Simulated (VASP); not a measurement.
Data:

```
EuO
1.0
    0.00000     2.62140     2.62140
    2.62140     0.00000     2.62140
    2.62140     2.62140     0.00000
Eu O
1 1
Cartesian
  0.00000   0.00000   0.00000
  2.62140   2.62140   2.62140
```

The numbers are results of PBE GGA, VASP's PBE PAW potentials (set 64) (plane waves; VASP), not measurements. Numerical set-up: 520 eV cut-off, 8×8×8 Γ-centred mesh, Gaussian smearing of 0.050 eV, potentials Eu_2 O.

The 4f electrons are frozen in the core of the lanthanide potential, so 4f levels, which can set the real gap, and their magnetism are missing.

Task: Give the stress tensor in GPa (positive for a compressed cell).

Result: 
```
-12.09    0.00    0.00
  0.00  -12.09    0.00
  0.00    0.00  -12.09
```
The pressure is its mean diagonal, -12.09 GPa.

The compound is EuO in the rock salt structure. The cell was not relaxed at this level.
